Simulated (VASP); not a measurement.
# H4C in VASP: a series of runs, part 3 of 3

VASP 6.6.1. Earlier steps stand in the parts before.

**5. Single point, PBE+D3(BJ)**

INCAR

```
SYSTEM = H4C
ALGO = Normal
EDIFF = 1E-6
ENCUT = 520
GGA = PE
ISIF = 2
ISMEAR = -1
IVDW = 12
LASPH = .TRUE.
LCHARG = .FALSE.
LREAL = Auto
LWAVE = .FALSE.
NBANDS = 58
NELM = 100
PREC = Accurate
SIGMA = 0.02
```

KPOINTS

```
k-points
0
G
  1 1 1
  0 0 0
```

POSCAR

```
H4C
1.0
    7.9581140000      0.0000000000      0.0000000000
    0.0000000000      7.9581140000      0.0000000000
    0.0000000000      0.0000000000      7.9581140000
C H
8 32
Direct
    0.0141993442      0.4864469144      0.1111821218
    0.0552140872     -0.1183446229      0.7236262260
    0.7093766186      0.4726371097      0.6927143793
    0.1953729238      0.0498736258      0.1483768642
    0.6797716142      0.1033661996      0.3473561701
    0.3944904534      0.7447870186      0.5359812639
    0.1544838388      0.3009381369      0.5054715225
    0.6633229934      0.9161718467      0.8981650678
   -0.0330480312      0.4440122371     -0.0077028301
   -0.0176800684      0.3804670303      0.1926461471
   -0.0545481002      0.6042009451      0.1601510107
    0.1388771259      0.5274616574      0.0848693547
    0.1486533116     -0.1428479160      0.6157489073
   -0.0301453334     -0.0106557911      0.6893844446
    0.1464794297     -0.0635829042      0.8167010425
   -0.0270792803     -0.2217987830      0.7299091217
    0.8357759137      0.4133014430      0.7381774124
    0.6147562098      0.3940506507      0.7258629369
    0.7389816230      0.4725240176      0.5624071231
    0.7115881979      0.6080963404      0.7406905707
    0.0681442864      0.0889155395      0.0946329746
    0.2421302334      0.1663082484      0.2161316111
    0.2526478007      0.0111584227      0.0322563864
    0.2310220738     -0.0583932324      0.2190720063
    0.7680965616      0.1399829156      0.2586416832
    0.7635728767      0.1158565962      0.4576838181
    0.6342708838     -0.0327590180      0.3371527475
    0.5628971890      0.1735084469      0.3917385451
    0.4160282198      0.8240897278      0.6405789110
    0.5102590890      0.6692540469      0.5408065278
    0.3695473576      0.8222802538      0.4166942067
    0.3031371503      0.6456177934      0.5581221882
    0.0739119847      0.1876700937      0.4583372392
    0.1154419251      0.4285563137      0.4619687529
    0.2808328707      0.2789856994      0.4594053315
    0.1355220596      0.2996564261      0.6391966740
    0.5246343543      0.9303083620      0.8848704605
    0.7024905650      0.7779732736      0.9190871103
    0.7024277360      0.9833108699      1.0138080455
    0.7172051066      0.9696644205      0.7829493269
```

Potentials or basis: VASP PAW PBE potentials, release 64 (C, H).

Launch:

```
> cat potpaw_PBE.64/C/POTCAR potpaw_PBE.64/H/POTCAR > POTCAR
> mpirun -np 1 vasp_gam > vasp.out
```

OUTCAR:

```text
SYSTEM = H4C
   EDIFF = 1E-6
   ENCUT = 520
   GGA = PE
   ISIF = 2
   ISMEAR = -1
   IVDW = 12
   LASPH = .TRUE.
   LREAL = Auto
   NELM = 100
   PREC = Accurate
 IVDW          = 12

 ion  position               nearest neighbor table
   1  0.014  0.486  0.111-  12 1.07   9 1.07  10 1.09  11 1.15
   2  0.055  0.882  0.724-  16 1.05  15 1.13  14 1.13  13 1.15
   3  0.709  0.473  0.693-  18 1.01  19 1.06  20 1.14  17 1.17
   4  0.195  0.050  0.148-  24 1.07  23 1.08  22 1.13  21 1.14
   5  0.680  0.103  0.347-  25 1.04  26 1.11  28 1.14  27 1.15
   6  0.394  0.745  0.536-  29 1.06  32 1.09  30 1.10  31 1.15
   7  0.154  0.301  0.505-  36 1.07  35 1.08  34 1.12  33 1.17
   8  0.663  0.916  0.898-  40 1.10  39 1.11  37 1.11  38 1.16
   9  0.967  0.444  0.992-   1 1.07
  10  0.982  0.380  0.193-   1 1.09
  11  0.945  0.604  0.160-   1 1.15
  12  0.139  0.527  0.085-   1 1.07
  13  0.149  0.857  0.616-   2 1.15
  14  0.970  0.989  0.689-   2 1.13
[... 24 lines left out ...]
  39  0.702  0.983  0.014-   8 1.11
  40  0.717  0.970  0.783-   8 1.10

  LATTYP: Found a simple cubic cell.
 ALAT       =     7.9581140000

  Lattice vectors:

 A1 = (   7.9581140000,   0.0000000000,   0.0000000000)
[... 238 lines left out ...]
  band No.  band energies     occupation
      1     -15.3489      2.00000
      2     -15.1215      2.00000
      3     -15.0334      2.00000
      4     -15.0119      2.00000
      5     -14.9125      2.00000
      6     -14.8703      2.00000
[... 36 lines left out ...]
     43       3.8756      0.00000
     44       3.9324      0.00000
 [bands above 44 left out]

------------------------ aborting loop because EDIFF is reached ----------------------------------------

 Edisp (eV)   -1.05825

 E8    (eV) :    -0.2197

  FORCE on cell =-STRESS in cart. coord.  units (eV):
  Direction    XX          YY          ZZ          XY          YZ          ZX
  --------------------------------------------------------------------------------------
  -------------------------------------------------------------------------------------
  Total      -1.10184    -8.80312     4.44877     3.08094    -2.50377    -3.23064
  in kB      -3.50267   -27.98444    14.14229     9.79406    -7.95928   -10.26995
  external pressure =       -5.78 kB  Pullay stress =        0.00 kB

 VOLUME and BASIS-vectors are now :
 -----------------------------------------------------------------------------
  energy-cutoff  :      520.00
  volume of cell :      504.00
      direct lattice vectors                 reciprocal lattice vectors
     7.958114000  0.000000000  0.000000000     0.125657913  0.000000000  0.000000000
     0.000000000  7.958114000  0.000000000     0.000000000  0.125657913  0.000000000
     0.000000000  0.000000000  7.958114000     0.000000000  0.000000000  0.125657913

 POSITION                                       TOTAL-FORCE (eV/Angst)
 -----------------------------------------------------------------------------------
      0.11300      3.87120      0.88480        -1.968856      1.270306      0.610343
      0.43940      7.01631      5.75870         2.015467      2.769139     -2.224157
      5.64530      3.76130      5.51270         5.142649      2.152787      0.799021
      1.55480      0.39690      1.18080        -0.596530      2.215296     -0.767635
      5.40970      0.82260      2.76430        -2.046898     -1.641007      3.418385
      3.13940      5.92710      4.26540         0.702620     -0.598487     -1.527185
[... 32 lines left out ...]
      5.59000      7.82530      0.10989        -0.031766      0.031964     -0.551035
      5.70760      7.71670      6.23080         0.230673     -0.149574      0.291213
 -----------------------------------------------------------------------------------
    total drift:                               -0.007867      0.006196     -0.008138

  FREE ENERGIE OF THE ION-ELECTRON SYSTEM (eV)
  ---------------------------------------------------
  free  energy   TOTEN  =      -190.4765591011 eV

  energy  without entropy=     -190.4765591011  energy(sigma->0) =     -190.47655910
```

OSZICAR:

```text
N       E                     dE             d eps       ncg     rms          rms(c)
DAV:   1     0.347718067786E+03    0.34772E+03   -0.27276E+04   116   0.909E+02
DAV:   2    -0.156129945865E+03   -0.50385E+03   -0.47055E+03   150   0.204E+02
DAV:   3    -0.212478234057E+03   -0.56348E+02   -0.55955E+02   152   0.712E+01
DAV:   4    -0.214268404507E+03   -0.17902E+01   -0.17860E+01   152   0.152E+01
DAV:   5    -0.214314035590E+03   -0.45631E-01   -0.45610E-01   160   0.226E+00    0.241E+01
DAV:   6    -0.192677053868E+03    0.21637E+02   -0.40005E+01   128   0.184E+01    0.113E+01
DAV:   7    -0.190127655579E+03    0.25494E+01   -0.63323E+00   136   0.768E+00    0.676E+00
DAV:   8    -0.189474949809E+03    0.65271E+00   -0.18032E+00   144   0.421E+00    0.245E+00
DAV:   9    -0.189401323150E+03    0.73627E-01   -0.19307E-01   136   0.134E+00    0.735E-01
DAV:  10    -0.189414611021E+03   -0.13288E-01   -0.48810E-02   120   0.703E-01    0.214E-01
DAV:  11    -0.189417690932E+03   -0.30799E-02   -0.24246E-03   136   0.251E-01    0.144E-01
DAV:  12    -0.189418231020E+03   -0.54009E-03   -0.11253E-03   120   0.158E-01    0.596E-02
DAV:  13    -0.189418357682E+03   -0.12666E-03   -0.40762E-04   136   0.922E-02    0.339E-02
DAV:  14    -0.189418329799E+03    0.27884E-04   -0.12048E-04   120   0.487E-02    0.199E-02
DAV:  15    -0.189418315779E+03    0.14020E-04   -0.25142E-05   136   0.219E-02    0.102E-02
DAV:  16    -0.189418311951E+03    0.38275E-05   -0.25402E-06   128   0.827E-03    0.434E-03
DAV:  17    -0.189418310949E+03    0.10022E-05   -0.24197E-06   136   0.569E-03    0.153E-03
DAV:  18    -0.189418310866E+03    0.82802E-07   -0.22634E-07   112   0.216E-03
   1 F= -.19047656E+03 E0= -.19047656E+03  d E =-.312237E-11
```

It took 67 s on 1 thread of Intel Xeon Platinum 8488C (Sapphire Rapids), shared host; peak memory 0.5 GiB.

What came out:

```
Free energy                : -190.4766 eV
Pressure                   : -0.6 GPa
Largest force              : 5.632 eV/Å
Band gap on the k mesh     : 6.29 eV, direct
Dispersion energy per atom : -0.026 eV
```

Forces on the atoms (eV/Å):
```
C   -1.969  1.270  0.610
C    2.015  2.769 -2.224
C    5.143  2.153  0.799
C   -0.597  2.215 -0.768
C   -2.047 -1.641  3.418
C    0.703 -0.598 -1.527
C   -1.578 -0.769 -1.077
C   -0.256 -0.989  0.629
H   -0.684  0.276 -0.911
H    0.888  0.159  0.457
H    0.400 -1.299 -0.721
H    1.316 -0.311  0.502
H   -1.518  0.377  0.784
H    0.708 -0.479 -0.068
H   -1.174 -1.167  0.291
H   -0.321 -1.402  1.188
H   -1.525  0.620  0.008
H   -2.622 -1.574  0.859
H   -0.446  0.145 -1.369
H   -0.469 -1.544 -0.372
H    0.468 -1.193  1.406
H    0.184 -1.018 -1.104
H    1.201  0.809 -0.803
H   -1.195 -0.861  1.155
H    0.338  0.987 -2.313
H   -0.299 -0.572  0.357
H    0.848  1.205 -0.092
H    1.189  0.052 -1.313
H   -0.454  0.932  1.039
H    0.279  0.305 -1.011
H    0.463 -1.110  1.221
H   -0.682  0.320  0.080
H    0.759  1.809  0.238
H   -0.180 -0.862 -0.148
H    0.474 -0.044  0.419
H    0.553 -0.061  0.833
H    0.477 -0.352  0.247
H   -0.588  1.559 -0.459
H   -0.032  0.032 -0.551
H    0.231 -0.150  0.291
```

A hybrid or GW would open this gap; PBE tends to underestimate it.

**6. Single point, PBE+D3(BJ)**

INCAR

```
PREC = Accurate
ENCUT = 520
EDIFF = 1E-6
ISMEAR = -1
SIGMA = 0.02
LREAL = Auto
LASPH = True
NELM = 80
ALGO = Normal
ISIF = 2
LWAVE = False
LCHARG = False
GGA = PE
IVDW = 12
NBANDS = 58
```

KPOINTS

```
Automatic mesh
0
Gamma
  1 1 1
```

POSCAR

```
H4C
1.0
    7.9581140000      0.0000000000      0.0000000000
    0.0000000000      7.9581140000      0.0000000000
    0.0000000000      0.0000000000      7.9581140000
C H
8 32
Direct
    0.0218267796      0.4910082967      0.1096867926
    0.0253075038     -0.1185205439      0.7728464307
    0.7043503021      0.4773241499      0.6147687756
    0.1767378552      0.0366921107      0.1404101525
    0.7035083941      0.0944570535      0.3697735418
    0.4277898004      0.7631959029      0.4823127691
    0.1583164051      0.2932478725      0.4875778357
    0.6478293726      0.8554539430      0.9247417164
   -0.0327338864      0.3700374234      0.0567973769
   -0.0084567776      0.5021415878      0.2439774047
   -0.0085070407      0.5890340349      0.0186350686
    0.1506010092      0.4624965161      0.1369294283
    0.0464054674     -0.2059533201      0.6688016784
   -0.0332867813      0.0103039489      0.7478405059
    0.1535414044     -0.0889783685      0.8143763711
   -0.0379109925     -0.1882606859      0.8712994059
    0.8228834118      0.5118423787      0.5599693596
    0.7168532645      0.3631890672      0.7172302382
    0.6286539750      0.4249373658      0.5144434975
    0.6275858828      0.5804892968      0.6536222024
    0.0554402714      0.1019211336      0.1320539012
    0.2753541857      0.1185331097      0.1080909371
    0.1840888432     -0.0780712616      0.0799435645
    0.1526869306      0.0108568437      0.2663319475
    0.7204973440      0.0810367884      0.2287099682
    0.8284500574      0.1375451520      0.4030226257
    0.6513729258     -0.0200424372      0.4092803898
    0.6009966683      0.1697261437      0.3417266955
    0.3220863637      0.8321946632      0.5441741599
    0.5406306067      0.8450871651      0.4749492154
    0.3842870308      0.7470991242      0.3519929471
    0.4628860557      0.6380029238      0.5307790263
    0.0736481031      0.2135933212      0.4277772347
    0.1176912017      0.4149224301      0.4611519765
    0.2850424108      0.2627883943      0.4274253925
    0.1528377201      0.2976584653      0.6269827248
    0.5485721868      0.9348194811      0.8615860492
    0.5926278513      0.7388308335      0.9844417911
    0.7174061593      0.9399211924      1.0135944270
    0.7441838606      0.8390807169      0.8166759109
```

Potentials or basis: VASP PAW PBE potentials, release 64 (C, H).

Launch:

```
> cat potpaw_PBE.64/C/POTCAR potpaw_PBE.64/H/POTCAR > POTCAR
> mpirun -np 1 vasp_gam > vasp.out
```

Run time: 60 s. Hardware: 1 thread of Intel Xeon Platinum 8488C (Sapphire Rapids), shared host; peak memory 0.5 GiB.

Results (log left out):

```
Free energy                : -190.1337 eV
Pressure                   : 0.7 GPa
Largest force              : 3.843 eV/Å
Band gap on the k mesh     : 6.28 eV, direct
Dispersion energy per atom : -0.027 eV
```

Forces in eV/Å, atoms in the order of the input:
```
C   -0.707 -1.953  0.113
C    0.939  1.056 -0.097
C   -0.309 -3.054  1.394
C   -1.940  1.265  0.328
C    1.525 -0.314 -3.513
C   -0.357  0.455 -0.646
C    2.428 -0.167  0.934
C    0.481  0.902 -1.387
H    0.251  0.898  0.621
H   -1.286  0.609 -0.364
H    0.285  0.355  0.549
H    1.370  0.164 -1.013
H   -0.538  0.368 -0.514
H    0.211 -1.564 -0.154
H   -0.027 -0.024  0.169
H   -0.027  0.171  0.237
H    0.655  0.290  0.094
H   -0.100  2.394 -1.720
H   -0.069 -0.522 -0.480
H    0.266  0.641  1.009
H   -0.124  0.028 -1.425
H    1.187  0.867  0.077
H   -0.122 -1.733 -1.362
H    1.119 -0.538  2.462
H    0.461 -0.837  0.531
H   -0.409  0.335  0.970
H    0.349 -1.178  0.796
H   -1.578  2.434  1.035
H    0.701 -0.592  0.179
H   -0.656 -0.618  0.394
H    0.107 -0.102 -0.065
H   -0.623  0.654  0.079
H   -1.462 -1.432 -0.314
H   -0.211  2.029 -0.940
H   -0.967  0.578  1.019
H    0.335 -0.902 -0.433
H    0.285 -0.604  0.709
H    0.673  0.910 -0.585
H   -0.598 -0.688 -0.120
H   -1.518 -0.579  1.433
```

Stress tensor (GPa, compression positive):
```
1.10 0.28 0.54
0.28 0.93 0.80
0.54 0.80 0.17
```

Levels at points of the mesh, in eV from the valence-band top:
```tsv
k point	band 29	band 30	band 31	band 32	band 33	band 34	band 35	band 36
(0.00, 0.00, 0.00)	-0.74	-0.39	-0.33	0.00	6.28	8.08	8.33	8.45
```
